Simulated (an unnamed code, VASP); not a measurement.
## AlGaN2: VASP beside the unnamed code

Aim: how closely do two programs agree when they are given the same cell, functional and k mesh? The cell is generated by rule, not measured, and may not be a known phase. The cell is taken from a series of runs on this material, whose earlier steps may have relaxed, scaled, displaced or heated it; both programs get it as it stands.

Calculated with the unnamed code; plane waves, with VASP 6.6.1 beside it; PBEsol.

The structure was built from a prototype and need not be the compound's stable phase.

## Step 1: Set-up

Symmetry: P3m1, No. 156, trigonal system. Conventional cell: a = 3.147 Å, b = 3.147 Å, c = 5.096 Å, α = 90.00°, β = 90.00°, γ = 120.00°. Nearest to Ga lie 4 N at 1.93 to 1.96 Å. Nearest to N lie 3 Al at 1.91 Å and 1 Ga at 1.96 Å. Nearest to N lie 1 Al at 1.90 Å and 3 Ga at 1.93 Å. Nearest to Al lie 4 N at 1.90 to 1.91 Å. Farther neighbours and most contacts between anions are not listed.

Coordinates:

```cif
data_structure
_symmetry_space_group_name_H-M 'P3m1'
_symmetry_Int_Tables_number 156
_cell_length_a 3.1467
_cell_length_b 3.1467
_cell_length_c 5.0959
_cell_angle_alpha 90.000
_cell_angle_beta 90.000
_cell_angle_gamma 120.000
_cell_volume 43.70
loop_
_atom_site_label
_atom_site_type_symbol
_atom_site_symmetry_multiplicity
_atom_site_Wyckoff_symbol
_atom_site_fract_x
_atom_site_fract_y
_atom_site_fract_z
_atom_site_occupancy
Ga1 Ga 1 b 0.33333 0.66667 0.00084 1
N1 N 1 b 0.33333 0.66667 0.38559 1
N2 N 1 c 0.66667 0.33333 0.87102 1
Al1 Al 1 c 0.66667 0.33333 0.49855 1
```

## Step 2: unnamed code: relaxation of cell and atoms, PBEsol, pair 1

The unnamed code runs on its PAW soft_1 files.

The relaxed volume is the usual yardstick between codes: in a stiff, nearly cubic crystal its relative difference is about their pressure difference at one cell divided by the bulk modulus.

input.yaml reads:

```yaml
crystal:
  lattice:
    - [3.1467244778, 0.0, 0.0]
    - [-1.5733622389, 2.7251433365, 0.0]
    - [0.0, 0.0, 5.095873408]
  atoms:
    - { symbol: Ga, position: [0.3333333333, 0.6666666667, 0.0008413775] }
    - { symbol: "N", position: [0.3333333333, 0.6666666667, 0.3855901769] }
    - { symbol: Al, position: [0.6666666667, 0.3333333333, 0.498553116] }
    - { symbol: "N", position: [0.6666666667, 0.3333333333, 0.8710153296] }
kpoints:
  mp_grid: { grid: [9, 9, 6] }
hamiltonian:
  xc: pbesol
  pseudopotentials: { kind: paw, paw: { folder: soft_1 }, xc_functional: pbe }
scf:
  occupations: { method: fixed }
output:
  forces: true
  stress: true
  eigenvalues: true
relax:
  adjacent_minimum: "off"
  f_tol: 0.001
  max_steps: 60
  cell: { stress_tol: 0.01 }
```

Launch:

```sh
$ dft run input.yaml --threads 8 --pin off --max-ram 20480MiB --backend cpu --events-out ev --progress --plain --runs-dir out
```

Numbers of over 12 decimals in the logs are rounded to 6 here.

What it wrote:

```text
Engine: dft, aarch64-unknown-linux-gnu
Pseudopotentials: kind: paw
Pseudopotential: Ga, paw, valence charge 13, recommended cutoff 420 eV (normal), soft_1/Ga.paw
Pseudopotential: N, paw, valence charge 5, recommended cutoff 420 eV (normal), soft_1/N.paw
Pseudopotential: Al, paw, valence charge 3, recommended cutoff 420 eV (normal), soft_1/Al.paw
Functional definition: PBEsol
  exchange = pbesol_x
  correlation = pbesol_c
Crystal: 4 atoms, lattice volume = 43.699 Å³
Basis set: ecut = 420 eV, 845 PW (Γ), exchange–correlation on 48×48×72 points (8 copies of the dense FFT grid, shifted against one another)
Bands: 17, of which v1, the nominal top of the filled ones, is band 13 counted from 1 (12 counted from 0)
Symmetry: 6 space group operations
Space group: P3m1 (ITA 156), of the structure as read, at distance tolerance 3.5e-5 Å
k-points: 62 of 486 (time reversal used)
Non-local potential: Ga, projectors of the file, l = 0: 2, l = 1: 2, l = 2: 3, l = 3: 1
Non-local potential: N, projectors of the file, l = 0: 2, l = 1: 2, l = 2: 1
Non-local potential: Al, projectors of the file, l = 0: 2, l = 1: 2, l = 2: 1
PAW form: soft (Blöchl's): semilocal exchange-correlation on the pseudo side does not see the compensation charge
PAW frozen core: Ga, regenerated for the run's functional, and the local potential with it (the file was generated under x = pbe(κ = 0.804, μ = 0.219515), c = pbe(β = 0.066725))
PAW frozen core: N, regenerated for the run's functional, and the local potential with it (the file was generated under x = pbe(κ = 0.804, μ = 0.219515), c = pbe(β = 0.066725))
PAW frozen core: Al, regenerated for the run's functional, and the local potential with it (the file was generated under x = pbe(κ = 0.804, μ = 0.219515), c = pbe(β = 0.066725))
PAW one-centre angular grid: Ga, 590 points (default); XC on 64 Gauss nodes
PAW one-centre angular grid: N, 110 points (default); XC on 64 Gauss nodes
PAW one-centre angular grid: Al, 110 points (default); XC on 64 Gauss nodes
Initial density: superposition of atomic densities (chi_scale 0.1, normalization cell, long waves kept (reshape's long-wave potential 0.13 eV rms))
Initial wavefunctions: pseudopotential atomic-orbital guess
Functional: x = pbesol(κ = 0.804, μ = 0.123457), c = pbesol(β = 0.046)
SCF iter   1: F=—  HF=-5030.639927 eV  |F-HF|=—  |Δ(HF+E_count)|=         —  Δρ=1.19e-1  dr2=6.02e0  ethr=3.10e-3  ⟨swp⟩=4.2  Hψ=4351  notcnv=0  defer=53
preconditioner: auto → none  [insulator: Δε(μ)=3.795 eV  Ē_g=16.423 eV  n_scr=10 (ndim 8)  ℏωp=28.6 eV  f_vac=0.000  ε∞_Penn≈4.0]
SCF iter   2: F=—  HF=-5029.083959 eV  |F-HF|=—  |Δ(HF+E_count)|=    1.56e0  Δρ=6.32e-2  dr2=1.02e0  ethr=3.10e-3  ⟨swp⟩=2.9  Hψ=2706  notcnv=0  defer=116
SCF iter   3: F=—  HF=-5028.809887 eV  |F-HF|=—  |Δ(HF+E_count)|=   2.74e-1  Δρ=2.07e-2  dr2=9.79e-2  ethr=3.10e-3  ⟨swp⟩=2.1  Hψ=1792  notcnv=0  defer=97
SCF iter   4: F=—  HF=-5028.789298 eV  |F-HF|=—  |Δ(HF+E_count)|=   2.06e-2  Δρ=6.67e-3  dr2=1.55e-2  ethr=3.77e-4  ⟨swp⟩=2.0  Hψ=2104  notcnv=0  defer=123
SCF iter   5: F=—  HF=-5028.782178 eV  |F-HF|=—  |Δ(HF+E_count)|=   7.12e-3  Δρ=7.08e-4  dr2=1.00e-4  ethr=5.97e-5  ⟨swp⟩=2.0  Hψ=1967  notcnv=0  defer=124
SCF iter   6: F=—  HF=-5028.782249 eV  |F-HF|=—  |Δ(HF+E_count)|=   7.10e-5  Δρ=4.65e-4  dr2=9.86e-5  ethr=3.85e-7  ⟨swp⟩=2.0  Hψ=1913  notcnv=0  defer=124
SCF iter   7: F=—  HF=-5028.782186 eV  |F-HF|=—  |Δ(HF+E_count)|=   6.27e-5  Δρ=1.68e-4  dr2=1.27e-5  ethr=3.79e-7  ⟨swp⟩=2.4  Hψ=1608  notcnv=0  defer=122
SCF iter   8: F=—  HF=-5028.782184 eV  |F-HF|=—  |Δ(HF+E_count)|=   2.31e-6  Δρ=4.19e-5  dr2=5.93e-7  ethr=4.87e-8  ⟨swp⟩=2.1  Hψ=1425  notcnv=0  defer=123
SCF iter   9: F=-5028.782184 eV  HF=-5028.782184 eV  |F-HF|=1.00e-8  |Δ(HF+E_count)|=   7.36e-8  Δρ=1.21e-5  dr2=2.90e-8  ethr=3.85e-10  ⟨swp⟩=7.1  Hψ=5887  notcnv=0
SCF 1 converged in 9 iterations: F = -5028.782184 eV  dr2 = 2.90e-8
  greatest PAW one-centre occupation: 0.996 electrons in one spin orbital (limit 2), on the Ga atom at site 0 (counted from 0), in its partial waves of l = 2
relax step   1: F+E_penalty+E_count = -5028.78218363 eV  Δ(F+E_penalty+E_count) = +0.000e0 eV  max|allowed force component| = 2.845e-3 eV/Å  Δτ_max = 0.0000 Å  P = +0.007 GPa  Ω = 43.699 Å³  (9 SCF iters, dr2 threshold 1.00e-7 eV, accepted)
[...]
relax step   2: F+E_penalty+E_count = -5028.78218268 eV  Δ(F+E_penalty+E_count) = +9.554e-7 eV  max|allowed force component| = 1.186e-3 eV/Å  Δτ_max = 0.0001 Å  P = +0.003 GPa  Ω = 43.699 Å³  energy of the carried Pulay correction = -1.689e-6 eV  (4 SCF iters, dr2 threshold 1.46e-9 eV, accepted)
[...]
relax step   3: F+E_penalty+E_count = -5028.78218165 eV  Δ(F+E_penalty+E_count) = +1.030e-6 eV  max|allowed force component| = 3.952e-4 eV/Å  Δτ_max = 0.0000 Å  P = +0.000 GPa  Ω = 43.700 Å³  energy of the carried Pulay correction = -2.778e-6 eV  (5 SCF iters, dr2 threshold 8.79e-11 eV, accepted)
[...]
relax step   4: F+E_penalty+E_count = -5028.78217926 eV  Δ(F+E_penalty+E_count) = +2.387e-6 eV  max|allowed force component| = 3.882e-4 eV/Å  Δτ_max = 0.0000 Å  P = +0.000 GPa  Ω = 43.700 Å³  stress off target by 4.84e-4 GPa  SCF on the basis re-selected at this cell (its energy is not comparable with the rows above)  (6 SCF iters)
basis re-selected at this cell: Δ(F+E_penalty+E_count) = +2.387e-6 eV, ΔP = +0.000 GPa vs the last step (what re-selecting the basis moved, of the pressure what is left beyond the Pulay correction that the steps carried, after the strain that the cell walked since its last selection, with what the two solves' SCF thresholds leave and, on support functions, any second-order correction that the steps lacked; it is no m [...]
SCF converged after 6 iterations
Free energy (F): -5028.782179 eV
Harris-Foulkes:  -5028.782179 eV  (|F-HF|=0.00e0)
Internal energy: -5028.782179 eV  (E = F + TS)
E sigma→0 (E₀):  -5028.782179 eV
Fermi energy:    8.404955 eV
--- Per-component energies (eV) ---
  E_band       = -1.151424
  E_kinetic    = 396.398220
  E_local      = -2011.146502  (includes V_loc(G=0)·N_el)
  E_nonlocal   = -8.887281
  E_hartree    = 1159.951063
  E_xc         = -219.301743
  E_vxc        = -237.171568  (∫ρ·V_xc dr)
  E_paw        = -2660.625641  (= ΣΔE_a)
  E_vpaw       = -460.247978  (= ΣTr[D̂ρ^β])
  E_aug_tail   = 0.001562  (compensation charges beyond the density's cutoff)
  E_ewald      = -1686.110173
  E_core_change = 0.938316  (= ΣΔE_core)
  E_smearing   = -0.000000  (= −TS)
  E_closure    = -0.000000  (closes the sum)
  Σ components = -5028.782179   (vs F -5028.782179, Δ=0.00e0)
--- Forces (eV/Å), atoms counted from 1 ---
  atom   1  Ga     0.00000000    -0.00000000     0.00019580
  atom   2  N      0.00000000     0.00000000    -0.00026249
  atom   3  Al     0.00000000    -0.00000000     0.00038750
  atom   4  N      0.00000000    -0.00000000    -0.00032352
  max |Σ_I F_I| component: 2.70e-6 eV/Å
--- Stress (GPa, compression-positive) ---
        0.000484       0.000000       0.000000
        0.000000       0.000484      -0.000000
        0.000000      -0.000000      -0.000249
  P = ⅓ Tr σ = 0.0002 GPa (0.002 kbar)
--- Band table (eV; the first three rows and the last of 62) ---
  k-point 0: bands = [... 9 lower, 7.2962, 8.2966, 8.4050, 8.4050, 11.2236, 13.8556, 18.0304, 18.8535]
  k-point 1: bands = [... 9 lower, 7.3381, 7.6293, 8.3596, 8.3596, 11.7795, 13.9195, 17.8557, 18.8275]
  k-point 2: bands = [... 9 lower, 7.4359, 7.4359, 8.2551, 8.2551, 12.7231, 14.0149, 17.4952, 18.3962]
  k-point 61: bands = [... 9 lower, 4.1620, 4.4245, 7.1131, 7.2959, 14.9205, 15.2364, 15.5646, 15.9590]
--- Relaxed structure (3 steps of the walk, 3 accepted, 1 SCFs on fresh bases) ---
  F+E_penalty+E_count = -5028.78217926 eV   max|allowed force component| = 3.882e-4 eV/Å   (the final SCF, on the basis selected at the relaxed cell)
  cell:  # Å, volume = 43.7000 Å³
    - [3.146630, 0.0, 0.0]
    - [-1.573315, 2.725062, 0]
    - [0.0, 0, 5.096358]
  atoms:
    - { symbol: Ga, position: [0.333333, 0.666667, 0.000872227] }
    - { symbol: N, position: [0.333333, 0.666667, 0.385590] }
    - { symbol: Al, position: [0.666667, 0.333333, 0.498554] }
    - { symbol: N, position: [0.666667, 0.333333, 0.870984] }
```

The job ended after 3.7 s (8 threads of Arm Neoverse V1, shared host; peak memory 0.49 GiB).

## Step 3: VASP: relaxation of cell and atoms, PBEsol, pair 1

The same cell, functional and mesh now go to VASP, with its own data sets.

Lines of VASP's logs that name or quote its potential files are left out.

INCAR reads:

```
SYSTEM = AlGaN2
PREC = Accurate
ENCUT = 600
EDIFF = 1E-07
NELM = 120
ISMEAR = 0
SIGMA = 0.01
LREAL = .FALSE.
ALGO = Normal
GGA = PS
NBANDS = 19
LORBIT = 11
LWAVE = .FALSE.
LCHARG = .FALSE.
ISIF = 3
IBRION = 2
NSW = 80
EDIFFG = -0.005
LASPH = .TRUE.
GGA_COMPAT = .FALSE.
NELMIN = 4
EFERMI = MIDGAP
KPAR = 4
```

POSCAR reads:

```
AlGaN2
1.0
    3.1467240000      0.0000000000      0.0000000000
   -1.5733620000      2.7251430000      0.0000000000
    0.0000000000      0.0000000000      5.0958730000
Ga N Al
1 2 1
Direct
    0.3333333333      0.6666666667      0.0008414652
    0.3333333333      0.6666666667      0.3855902610
    0.6666666666      0.3333333334      0.8710154276
    0.6666666666      0.3333333334      0.4985532410
```

KPOINTS reads:

```
Automatic mesh
0
Gamma
9 9 6
0 0 0
```

PAW data sets: Ga_d, N and Al (PBE family, release 64).

Launch:

```sh
$ mpirun -np 4 vasp_std
```

What it wrote:

```text
[banner, memory and clock lines left out]
running    4 mpi-ranks, on    1 nodes
 distrk:  each k-point on    1 cores,    4 groups
 distr:  one band on    1 cores,    1 groups

 POSCAR found type information on POSCAR GaN Al
 POSCAR found :  3 types and       4 ions
|                                                                             |
|               ----> ADVICE to this user running VASP <----                  |
|                                                                             |
|     You enforced a specific xc type in the INCAR file but a different       |
|     [... a line on the potential file left out ...]
|     I HOPE YOU KNOW WHAT YOU ARE DOING!                                     |
|                                                                             |

 LDA part: xc-table for (Slater+PW92), standard interpolation
 POSCAR, INCAR and KPOINTS ok, starting setup
 FFT: planning ... GRIDC
 FFT: planning ... GRID_SOFT
 FFT: planning ... GRID
 WAVECAR not read
 entering main loop
       N       E                     dE             d eps       ncg     rms          rms(c)
DAV:   1     0.208873973721E+03    0.20887E+03   -0.14035E+04  2403   0.225E+03
DAV:   2    -0.828753953054E+01   -0.21716E+03   -0.20641E+03  2659   0.483E+02
DAV:   3    -0.321222805486E+02   -0.23835E+02   -0.23548E+02  2738   0.131E+02
DAV:   4    -0.328768581504E+02   -0.75458E+00   -0.75289E+00  3250   0.244E+01
DAV:   5    -0.328873573877E+02   -0.10499E-01   -0.10496E-01  2910   0.267E+00    0.110E+01
DAV:   6    -0.287678511903E+02    0.41195E+01   -0.14767E+01  3599   0.542E+01    0.371E+00
DAV:   7    -0.288046697988E+02   -0.36819E-01   -0.11981E+00  2628   0.101E+01    0.269E+00
DAV:   8    -0.287771404259E+02    0.27529E-01   -0.19511E-01  3476   0.526E+00    0.918E-01
DAV:   9    -0.287621010411E+02    0.15039E-01   -0.51322E-02  3338   0.365E+00    0.354E-01
DAV:  10    -0.287622006987E+02   -0.99658E-04   -0.68613E-03  2900   0.656E-01    0.112E-01
DAV:  11    -0.287622975371E+02   -0.96838E-04   -0.33027E-04  3542   0.234E-01    0.245E-02
DAV:  12    -0.287623022758E+02   -0.47387E-05   -0.40818E-05  2828   0.770E-02    0.135E-02
DAV:  13    -0.287623033094E+02   -0.10337E-05   -0.26746E-06  2925   0.183E-02    0.958E-03
DAV:  14    -0.287623030327E+02    0.27673E-06   -0.15226E-06  3212   0.149E-02    0.347E-03
DAV:  15    -0.287623029950E+02    0.37748E-07   -0.24255E-07  2644   0.477E-03
   1 F= -.28762303E+02 E0= -.28762303E+02  d E =-.287623E+02
[...]
2 F= -.28762313E+02 E0= -.28762313E+02  d E =-.104491E-04
[...]
3 F= -.28762355E+02 E0= -.28762355E+02  d E =-.520738E-04
 curvature:  -0.26 expect dE=-0.621E-06 dE for cont linesearch -0.240E-06
 ZBRENT: interpolating
 opt :   0.5632  next Energy=   -28.762355 (dE=-0.523E-04)
 bond charge predicted
       N       E                     dE             d eps       ncg     rms          rms(c)
DAV:   1    -0.287623559102E+02   -0.80733E-06   -0.20316E-05  3221   0.103E-01    0.671E-03
DAV:   2    -0.287623549919E+02    0.91833E-06   -0.23071E-06  3173   0.411E-02    0.291E-03
DAV:   3    -0.287623548238E+02    0.16811E-06   -0.26297E-07  2130   0.175E-02    0.886E-04
DAV:   4    -0.287623548171E+02    0.66602E-08   -0.88344E-08  1367   0.330E-03
   4 F= -.28762355E+02 E0= -.28762355E+02  d E =-.518222E-04
 curvature:  -0.24 expect dE=-0.144E-05 dE for cont linesearch -0.710E-06
 trial: gam= 0.00000 g(F)=  0.162E-05 g(S)=  0.445E-05 ort =-0.243E-04 (trialstep = 0.913E+00)
 search vector abs. value=  0.607E-05
 reached required accuracy - stopping structural energy minimisation
```

OUTCAR, selected parts (step 3):

```text
ion  position               nearest neighbor table
   1  0.333  0.667  0.001-   3 1.93   3 1.93   3 1.93   2 1.96   4 3.12   4 3.12   4 3.12   4 3.14
                             4 3.14   4 3.14
   2  0.333  0.667  0.386-   4 1.91   4 1.91   4 1.91   1 1.96
   3  0.667  0.333  0.871-   4 1.90   1 1.93   1 1.93   1 1.93
   4  0.667  0.333  0.499-   3 1.90   2 1.91   2 1.91   2 1.91   1 3.12   1 3.12   1 3.12   1 3.14
                             1 3.14   1 3.14

  LATTYP: Found a hexagonal cell.
 ALAT       =     3.1467240000
 C/A-ratio  =     1.6194216588

 Subroutine GETGRP returns: Found  6 space group operations
 (whereof  6 operations were pure point group operations)

The static configuration has the point symmetry C_3v.

 Found     62 irreducible k-points:

   k-points           NKPTS =     62   k-points in BZ     NKDIM =     62   number of bands    NBANDS=     19

   dimension x,y,z NGX =    28 NGY =   28 NGZ =   42
   dimension x,y,z NGXF=    56 NGYF=   56 NGZF=   84

   ENCUT  =  600.0 eV  44.10 Ry    6.64 a.u.   6.28  6.28 10.18*2*pi/ulx,y,z

   NELECT =      26.0000    total number of electrons

 k-points in reciprocal lattice and weights: Automatic mesh
   0.00000000  0.00000000  0.00000000       0.002
   0.11111111 -0.00000000  0.00000000       0.012
   0.22222222  0.00000000  0.00000000       0.012
   0.33333333 -0.00000000  0.00000000       0.012
   0.44444444  0.00000000  0.00000000       0.012
   0.11111111  0.11111111  0.00000000       0.012
   0.22222222  0.11111111  0.00000000       0.025
   0.33333333  0.11111111  0.00000000       0.025
   0.44444444  0.11111111  0.00000000       0.012
[...]
0.33333333  0.22222222  0.50000000       0.025
   0.33333333  0.33333333  0.50000000       0.004

 average (electrostatic) potential at core
       1 -62.5563       2 -60.9468       3 -61.1802       4 -72.1537

 E-fermi :   7.0966

 k-point     1 :       0.0000    0.0000    0.0000
  band No.  band energies     occupation
    ...
      9       4.5616      2.00000
     10       4.5616      2.00000
     11       5.5660      2.00000
     12       5.6736      2.00000
     13       5.6736      2.00000
     14       8.5196      0.00000
     15      11.1437      0.00000
     16      15.3131      0.00000
     17      16.1323      0.00000
     18      16.1323      0.00000
    ...

 k-point     2 :       0.1111   -0.0000    0.0000
  band No.  band energies     occupation
    ...
      9       3.8247      2.00000
     10       4.3744      2.00000
     11       4.7673      2.00000
     12       5.5007      2.00000
     13       5.5632      2.00000
     14       9.3079      0.00000
     15      11.7771      0.00000
     16      14.7951      0.00000
     17      15.4263      0.00000
     18      16.4951      0.00000
    ...

 k-point     3 :       0.2222    0.0000    0.0000
  band No.  band energies     occupation
    ...
      9       2.2601      2.00000
     10       3.3161      2.00000
     11       3.9406      2.00000
     12       5.1652      2.00000
     13       5.2924      2.00000
     14      10.4877      0.00000
     15      12.3990      0.00000
     16      13.7885      0.00000
     17      14.5106      0.00000
     18      16.6870      0.00000
    ...

  Total        0.0115494      0.0115494      0.0100988      0.0000000      0.0000000      0.0000000
  in kB        0.4240601      0.4240601      0.3707983      0.0000000      0.0000000      0.0000000
  external PRESSURE =       0.4063062 kB  Pullay stress =       0.0000000 kB

  energy-cutoff  :      600.00
  volume of cell :       43.64
      direct lattice vectors                 reciprocal lattice vectors
     3.145088647 -0.000000000  0.000000000     0.317956062  0.183572013  0.000000000
    -1.572544324  2.723726743 -0.000000000     0.000000000  0.367144025  0.000000000
     0.000000000  0.000000000  5.093869078    -0.000000000  0.000000000  0.196314429

 POSITION                                       TOTAL-FORCE (eV/Angst)
 -----------------------------------------------------------------------------------
     -0.00000      1.81582      0.00419         0.000000     -0.000000      0.001457
     -0.00000      1.81582      1.96386        -0.000000     -0.000000     -0.004861
      1.57254      0.90791      4.43723        -0.000000      0.000000      0.002713
      1.57254      0.90791      2.53955         0.000000      0.000000      0.000691
 -----------------------------------------------------------------------------------
    total drift:                               -0.000000      0.000002      0.000818

  FREE ENERGIE OF THE ION-ELECTRON SYSTEM (eV)
  ---------------------------------------------------
  free  energy   TOTEN  =       -28.7623548171 eV

  energy  without entropy=      -28.7623548171  energy(sigma->0) =      -28.76235482

 reached required accuracy - stopping structural energy minimisation

 total charge
# of ion       s       p       d       tot
------------------------------------------
    1        0.791   0.927  10.196  11.914
    2        1.213   2.575   0.000   3.789
    3        1.215   2.545   0.000   3.760
    4        0.368   0.434   0.000   0.802
--------------------------------------------------
tot          3.587   6.482  10.196  20.264

[... 3 further parts left out ...]
```

The run keeps the 6 symmetry operations of its start, so it cannot find a distortion of lower symmetry.

## Step 4: Side by side

Known differences besides the potentials themselves: fixed occupations in the unnamed code, narrow Gaussian smearing in VASP; the cutoff is 420 eV in the unnamed code and 600 eV in VASP; the unnamed code makes its cores anew for this functional, VASP keeps those of its PBE data sets; the unnamed code adds a Pulay correction to the stress that steers its cell, VASP none. Total energies have different zeros and are not compared.

The two programs side by side:

```csv
quantity,unnamed code,VASP,difference
volume (Å³),43.70,43.64,+0.15 %
"edge a after relaxation, in the typed setting (Å)",3.147,3.145,+0.05 %
"edge c after relaxation, in the typed setting (Å)",5.096,5.094,+0.05 %
```

(Part 1 of 2 ends here.)

[Lines on the potential files, build, host, timing and source positions are cut from VASP's logs without a mark.]

[Logs are printed without paths, hosts, clocks, repeated set-up lines and the standing remarks that a program may print on its own settings, such as how far it seeks lower states.]

[Hosts, paths, dates, database ids (printed as entryN), source tags and the programs' standing remarks are cut or masked in the printed files.]

[VASP runs that did not converge can be left out without a line of their own.]
